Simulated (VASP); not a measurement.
Computed with revPBE GGA, VASP's PBE PAW potentials (set 64) (plane waves; VASP 6.6.1).

VASP ran on this input.

POSCAR:
```
Mg3Sb2
1.0
  2.3203360574  -4.0189401092   0.0000000000
  2.3203360574   4.0189401092   0.0000000000
  0.0000000000   0.0000000000   7.3132244845
Mg Sb
3 2
Cart
  0.0000000000   0.0000000000   0.0000000000
  2.3203360574   1.3396493824   4.6349507397
  2.3203360574  -1.3396493824   2.6782737448
  2.3203360574   1.3396493824   1.6600887525
  2.3203360574  -1.3396493824   5.6531357320
```

**INCAR**
```
# general
SYSTEM  = Mg3Sb2
PREC    = Accurate
ENCUT   = 520
LREAL   = .False.
LASPH   = .True.

# electronic loop
EDIFF   = 1E-6
NELM    = 100
ALGO    = Normal
LMAXMIX = 4

# smearing
ISMEAR  = 0
SIGMA   = 0.05

# functional
GGA     = RE

# ions
IBRION  = 2
NSW     = 60
ISIF    = 3
EDIFFG  = -0.02

# output
LWAVE   = .False.
LCHARG  = .False.
```

### KPOINTS
```
Automatic mesh
0
Gamma
5 5 3
0 0 0
```

POTCAR, in this order: Mg Sb (PBE.64 set). Program: vasp_std.

The run wrote:

OSZICAR:
```
       N       E                     dE             d eps       ncg     rms          rms(c)
DAV:   1     0.502571795976E+02    0.50257E+02   -0.52454E+03   288   0.100E+03
DAV:   2    -0.996213393109E+01   -0.60219E+02   -0.55657E+02   360   0.138E+02
DAV:   3    -0.140497115184E+02   -0.40876E+01   -0.39997E+01   360   0.379E+01
DAV:   4    -0.141251637025E+02   -0.75452E-01   -0.75415E-01   332   0.571E+00
DAV:   5    -0.141263217446E+02   -0.11580E-02   -0.11580E-02   356   0.874E-01    0.442E+00
DAV:   6    -0.136370500145E+02    0.48927E+00   -0.69347E-01   320   0.385E+00    0.276E+00
DAV:   7    -0.135392270864E+02    0.97823E-01   -0.50632E-01   348   0.345E+00    0.106E+00
DAV:   8    -0.135404929574E+02   -0.12659E-02   -0.27339E-02   296   0.102E+00    0.548E-02
DAV:   9    -0.135405524343E+02   -0.59477E-04   -0.84274E-04   360   0.207E-01    0.336E-02
DAV:  10    -0.135406900184E+02   -0.13758E-03   -0.21873E-04   316   0.916E-02    0.243E-02
DAV:  11    -0.135407176051E+02   -0.27587E-04   -0.42466E-05   328   0.412E-02    0.116E-02
DAV:  12    -0.135407219965E+02   -0.43913E-05   -0.74760E-06   332   0.170E-02    0.289E-03
DAV:  13    -0.135407236702E+02   -0.16737E-05   -0.30541E-06   328   0.969E-03    0.167E-03
DAV:  14    -0.135407237620E+02   -0.91793E-07   -0.59218E-07   216   0.442E-03
   1 F= -.13540724E+02 E0= -.13540335E+02  d E =-.135407E+02
       N       E                     dE             d eps       ncg     rms          rms(c)
DAV:   1    -0.135409534536E+02   -0.22978E-03   -0.24606E-03   328   0.274E-01    0.367E-02
DAV:   2    -0.135408752654E+02    0.78188E-04   -0.15379E-04   312   0.721E-02    0.218E-02
DAV:   3    -0.135408588639E+02    0.16401E-04   -0.69682E-05   340   0.377E-02    0.504E-03
DAV:   4    -0.135408590597E+02   -0.19582E-06   -0.15238E-06   256   0.910E-03
   2 F= -.13540859E+02 E0= -.13540492E+02  d E =-.135298E-03
```

**OUTCAR**
```
------------------------ aborting loop because EDIFF is reached ----------------------------------------
  FORCE on cell =-STRESS in cart. coord.  units (eV):
  Direction    XX          YY          ZZ          XY          YZ          ZX
  --------------------------------------------------------------------------------------
  Total       -0.0089826     -0.0089826      0.0060326      0.0000000     -0.0000000      0.0000000
  in kB       -0.1057175     -0.1057175      0.0709979      0.0000000     -0.0000000      0.0000000
  external PRESSURE =      -0.0468124 kB  Pullay stress =       0.0000000 kB
  volume of cell :      136.13
      direct lattice vectors                 reciprocal lattice vectors
     2.318628667 -4.015982822 -0.000000000     0.215644707 -0.124502525  0.000000000
     2.318628667  4.015982822  0.000000000     0.215644707  0.124502525  0.000000000
     0.000000000  0.000000000  7.309947055     0.000000000 -0.000000000  0.136799896
 POSITION                                       TOTAL-FORCE (eV/Angst)
 -----------------------------------------------------------------------------------
      2.31863     -4.01598     -0.00000        -0.000000      0.000000     -0.000000
      2.31863      1.33866      4.63208        -0.000000      0.000000     -0.015586
      2.31863     -1.33866      2.67787        -0.000000      0.000000      0.015586
      2.31863      1.33866      1.65837         0.000000     -0.000000     -0.018881
      2.31863     -1.33866      5.65157         0.000000      0.000000      0.018881
 -----------------------------------------------------------------------------------
    total drift:                                0.000000      0.000000     -0.000000
  FREE ENERGIE OF THE ION-ELECTRON SYSTEM (eV)
  ---------------------------------------------------
  free  energy   TOTEN  =       -13.5408590597 eV

  energy  without entropy=      -13.5401255954  energy(sigma->0) =      -13.54049233

 reached required accuracy - stopping structural energy minimisation
```
(Selected blocks of OUTCAR.)

**CONTCAR**
```
Mg3Sb2
   1.00000000000000
     2.3186286670182081   -4.0159828219413978   -0.0000000000000000
     2.3186286670182081    4.0159828219413978    0.0000000000000000
     0.0000000000000000    0.0000000000000000    7.3099470551448649
  Mg              Sb
     3     2
Direct
     1.0000000000000000    0.0000000000000000    0.0000000000000000
     0.3333330000000032    0.6666669999999968    0.6336682870054029
     0.6666669999999968    0.3333330000000032    0.3663317129945972
     0.3333330000000032    0.6666669999999968    0.2268653523535825
     0.6666669999999968    0.3333330000000032    0.7731346476464176
```

The compound is Mg3Sb2 in the a-la2o3 structure. This run relaxes it. Symmetry was kept, so distortions that lower it aren't found. The start is the result of an earlier pass.
